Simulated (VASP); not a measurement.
# HoN (F-43m) in VASP: notebook

Runs on HoN. Level: PBE+U. Tasks: single point.

Everything below comes from runs of VASP 6.6.1. Logs are shortened: lines on timing, memory, paths and dates and some standing lists are left out, and cuts for length are marked.

## Step 1: The cell of the first run

The structure is cubic, space group F-43m (No. 216). The conventional cell has a = 5.378 Å, b = 5.378 Å, c = 5.378 Å, α = 90.00°, β = 90.00°, γ = 90.00°. Within 3.1 Å of Ho (site symmetry -43m) lie 4 N at 2.33 Å. Within 3.1 Å of N (site symmetry -43m) lie 4 Ho at 2.33 Å.

## Step 2: Single point, PBE+U, collinear spin, ferromagnetic start

Input file INCAR:

```
SYSTEM = HoN
PREC     = Accurate       ! precision mode
ENCUT    = 600            ! plane-wave cutoff, eV
EDIFF    = 1E-6           ! SCF threshold, eV
ISMEAR   = 0              ! smearing method
SIGMA    = 0.05           ! smearing width, eV
LREAL    = .FALSE.        ! projectors in reciprocal space
LASPH    = .TRUE.         ! aspherical terms in the spheres
NELM     = 200            ! most SCF steps
ALGO     = Normal         ! electronic algorithm
ISIF     = 2              ! what is computed and relaxed
LWAVE    = .FALSE.        ! write WAVECAR
LCHARG   = .FALSE.        ! write CHGCAR
ISPIN    = 2              ! spin polarisation
MAGMOM   = 4.33 -0.03     ! initial moments
LORBIT   = 11             ! projections on sites
LMAXMIX  = 6              ! l up to which the mixer works
LDAU     = .TRUE.         ! DFT+U
LDAUTYPE = 2            
LDAUL    = 3 -1           ! shell
LDAUU    = 3 0            ! U, eV
LDAUJ    = 0 0          
LDAUPRINT= 1            
GGA      = PE             ! functional
NBANDS   = 24             ! bands
GGA_COMPAT= .FALSE.
```

Input file KPOINTS:

```
Automatic mesh
0
G
  6 6 6
  0 0 0
```

Input file POSCAR:

```
HoN
1.0
    0.0000000000      2.6889056200      2.6889056200
    2.6889056200      0.0000000000      2.6889056200
    2.6889056200      2.6889056200      0.0000000000
Ho N
1 1
Direct
    0.0000000000      0.0000000000      0.0000000000
    0.2500000000      0.2500000000      0.2500000000
```

Potentials or basis: VASP PAW PBE potentials, release 64 (Ho, N).

Started as:

```bash
$ cat potpaw_PBE.64/Ho/POTCAR potpaw_PBE.64/N/POTCAR > POTCAR
$ mpirun -np 1 vasp_std > vasp.out
```

OUTCAR:

```text
SYSTEM = HoN
   PREC = Accurate
   ENCUT = 600
   EDIFF = 1E-6
   ISMEAR = 0
   LREAL = .FALSE.
   LASPH = .TRUE.
   NELM = 200
   ISIF = 2
   ISPIN = 2
   LORBIT = 11
   GGA = PE

 ion  position               nearest neighbor table
   1  0.000  0.000  0.000-   2 2.33   2 2.33   2 2.33   2 2.33
   2  0.250  0.250  0.250-   1 2.33   1 2.33   1 2.33   1 2.33

  LATTYP: Found a face centered cubic cell.
 ALAT       =     5.3778112400

  Lattice vectors:

 A1 = (   0.0000000000,   2.6889056200,   2.6889056200)
 A2 = (   2.6889056200,   0.0000000000,   2.6889056200)
 A3 = (   2.6889056200,   2.6889056200,   0.0000000000)

Analysis of symmetry for initial positions (statically):
=====================================================================
 Subroutine PRICEL returns:
 Original cell was already a primitive cell.

 Routine SETGRP: Setting up the symmetry group for a
 face centered cubic supercell.

 Subroutine GETGRP returns: Found 24 space group operations
 (whereof 24 operations were pure point group operations)
 out of a pool of 48 trial point group operations.

The static configuration has the point symmetry T_d .

Analysis of symmetry for dynamics (positions and initial velocities):
=====================================================================
 Subroutine PRICEL returns:
 Original cell was already a primitive cell.

 Routine SETGRP: Setting up the symmetry group for a
 face centered cubic supercell.

 Subroutine GETGRP returns: Found 24 space group operations
 (whereof 24 operations were pure point group operations)
 out of a pool of 48 trial point group operations.

The dynamic configuration has the point symmetry T_d .

Analysis of structural, dynamic, and magnetic symmetry:
=====================================================================
 Subroutine PRICEL returns:
[... 177 lines left out ...]
  o =  0.9947  v =  0.0000 -0.0000  0.0000 -0.0000 -0.7906  0.0034 -0.6124  0.0000  0.0000  0.0000  0.0000  0.0000  0.0000  0.0000      0.0000  0.0000  0.0000  0.0000  0.0000  0.0000  0.0000  0.0000  0.0000  0.0000  0.0000  0.0000  0.0000  0.0000
  o =  0.9947  v = -0.6124  0.0000  0.7906  0.0000  0.0000 -0.0000  0.0000  0.0000  0.0000  0.0000  0.0000  0.0000  0.0000  0.0000      0.0000  0.0000  0.0000  0.0000  0.0000  0.0000  0.0000  0.0000  0.0000  0.0000  0.0000  0.0000  0.0000  0.0000
  o =  0.9948  v = -0.7906 -0.0000 -0.6124 -0.0000 -0.0000  0.0000 -0.0000  0.0000  0.0000  0.0000  0.0000  0.0000  0.0000  0.0000      0.0000  0.0000  0.0000  0.0000  0.0000  0.0000  0.0000  0.0000  0.0000  0.0000  0.0000  0.0000  0.0000  0.0000
  o =  0.9948  v =  0.0000  0.0000  0.0000  0.0013  0.6124 -0.0000 -0.7906  0.0000  0.0000  0.0000  0.0000  0.0000  0.0000  0.0000      0.0000  0.0000  0.0000  0.0000  0.0000  0.0000  0.0000  0.0000  0.0000  0.0000  0.0000  0.0000  0.0000  0.0000
  o =  0.9948  v =  0.0000 -0.0000 -0.0000  1.0000 -0.0008 -0.0000  0.0010  0.0000  0.0000  0.0000  0.0000  0.0000  0.0000  0.0000      0.0000  0.0000  0.0000  0.0000  0.0000  0.0000  0.0000  0.0000  0.0000  0.0000  0.0000  0.0000  0.0000  0.0000

 number of electron      26.0000003 magnetization       4.0000172

 Free energy of the ion-electron system (eV)
  ---------------------------------------------------
  ext. energy  EPLUGINS =         0.00000000
  ---------------------------------------------------
  free energy    TOTEN  =       -16.99342287 eV

  energy without entropy =      -16.99342287  energy(sigma->0) =      -16.99342287

 E-fermi :   1.6631     XC(G=0): -10.1245

 val. band max:        1.4482314495   @ k =  -0.3333   0.5000   0.1667
 cond. band min:       2.4738470297   @ k =   0.0000   0.0000   0.0000
 fundamental gap:      1.0256155802
 Fermi energy:         1.6630607780

 spin component 1

 k-point     1 :       0.0000    0.0000    0.0000
  band No.  band energies     occupation
      1     -46.3402      1.00000
      2     -20.9060      1.00000
      3     -20.9060      1.00000
      4     -20.9060      1.00000
      5     -10.6140      1.00000
      6      -3.9204      1.00000
[... 421 lines left out ...]
     23      14.0854      0.00000
     24      14.7924      0.00000
 Fermi energy:         1.6630607780

 spin component 2

 k-point     1 :       0.0000    0.0000    0.0000
  band No.  band energies     occupation
      1     -44.5521      1.00000
      2     -19.6309      1.00000
      3     -19.6309      1.00000
      4     -19.6309      1.00000
      5     -10.5780      1.00000
      6      -0.8542      1.00000
[... 421 lines left out ...]
     23      14.5289      0.00000
     24      15.2025      0.00000

------------------------ aborting loop because EDIFF is reached ----------------------------------------

  FORCE on cell =-STRESS in cart. coord.  units (eV):
  Direction    XX          YY          ZZ          XY          YZ          ZX
  --------------------------------------------------------------------------------------
  -------------------------------------------------------------------------------------
  Total       -1.5878328     -1.5878328     -1.5878328      0.0000000      0.0000000      0.0000000
  in kB      -65.4272499    -65.4272499    -65.4272499      0.0000000      0.0000000      0.0000000
  external PRESSURE =     -65.4272499 kB  Pullay stress =       0.0000000 kB

 VOLUME and BASIS-vectors are now :
 -----------------------------------------------------------------------------
  energy-cutoff  :      600.00
  volume of cell :       38.88
      direct lattice vectors                 reciprocal lattice vectors
     0.000000000  2.688905620  2.688905620    -0.185949256  0.185949256  0.185949256
     2.688905620  0.000000000  2.688905620     0.185949256 -0.185949256  0.185949256
     2.688905620  2.688905620  0.000000000     0.185949256  0.185949256 -0.185949256

 POSITION                                       TOTAL-FORCE (eV/Angst)
 -----------------------------------------------------------------------------------
      0.00000      0.00000      0.00000        -0.000000     -0.000000     -0.000000
      1.34445      1.34445      1.34445         0.000000      0.000000      0.000000
 -----------------------------------------------------------------------------------
    total drift:                                0.000000      0.000000      0.000000

  FREE ENERGIE OF THE ION-ELECTRON SYSTEM (eV)
  ---------------------------------------------------
  free  energy   TOTEN  =       -16.9934228715 eV

  energy  without entropy=      -16.9934228715  energy(sigma->0) =      -16.99342287

 total charge

# of ion       s       p       d       f       tot
--------------------------------------------------
    1        2.084   5.760   0.583   9.981  18.408
    2        1.247   2.388   0.000   0.000   3.635
--------------------------------------------------
tot          3.331   8.148   0.583   9.981  22.043

 magnetization (x)

# of ion       s       p       d       f       tot
--------------------------------------------------
    1        0.006  -0.030   0.031   3.933   3.940
    2       -0.003  -0.031   0.000   0.000  -0.034
--------------------------------------------------
tot          0.002  -0.060   0.031   3.933   3.906
```

stdout:

```text
POSCAR found type information on POSCAR HoN
 POSCAR found :  2 types and       2 ions
 scaLAPACK will be used
 LDA part: xc-table for (Slater+PW92), standard interpolation
 POSCAR, INCAR and KPOINTS ok, starting setup
 FFT: planning ... GRIDC
 FFT: planning ... GRID_SOFT
 FFT: planning ... GRID
 WAVECAR not read
 entering main loop
```

It took 3.5 min on 1 thread of Intel Xeon 8481C, shared host; peak memory 0.22 GiB.

Results:

| Item | Value |
| --- | --- |
| Free energy | -16.9934 eV |
| Pressure | -6.5 GPa |
| Band gap on the k mesh | 1.03 eV (least direct gap 1.65 eV) |
| Net moment | 4.00 μB per cell |
| Site moments | Ho +3.94; N -0.03 μB |
| Valence electrons inside the program's atomic spheres | Ho 18.41; N 3.63 |

Levels at points of the mesh, in eV from the valence-band top:
Spin up:
```tsv
k point	band 12	band 13	band 14	band 15	band 16	band 17	band 18	band 19
(0.00, 0.00, 0.00)	-4.25	-1.53	-1.53	-1.53	1.55	5.19	5.19	8.35
(0.50, 0.00, 0.00)	-4.25	-1.82	-1.07	-1.07	4.10	5.47	5.47	6.14
(0.50, 0.50, 0.00)	-4.31	-2.68	-0.12	-0.12	2.02	4.79	6.72	7.26
```
Spin down:
| k point | band 8 | band 9 | band 10 | band 11 | band 12 | band 13 | band 14 | band 15 |
| --- | --- | --- | --- | --- | --- | --- | --- | --- |
| (0.00, 0.00, 0.00) | -2.30 | -1.57 | -1.57 | -1.57 | 1.03 | 1.71 | 1.71 | 1.71 |
| (0.50, 0.00, 0.00) | -2.30 | -1.71 | -1.00 | -1.00 | 1.57 | 1.76 | 1.76 | 2.09 |
| (0.50, 0.50, 0.00) | -2.45 | -2.38 | -0.01 | -0.01 | 1.64 | 1.73 | 1.73 | 2.19 |

Eigenvalues of the final occupation matrices:
```
    site  spin  trace                         eigenvalues
site 1 f     1   6.96  0.99 0.99 0.99 0.99 0.99 0.99 0.99
site 1 f     2   3.03  0.01 0.01 0.01 0.01 0.99 0.99 0.99
```

Caveat: the magnetic or orbital state may not be the lowest; the cell stands under tension; spin-orbit coupling is left out, which moves the levels of the heavy elements. The state reached can hang on the start; a lower one may exist.

(Part 1 of 2 ends here.)
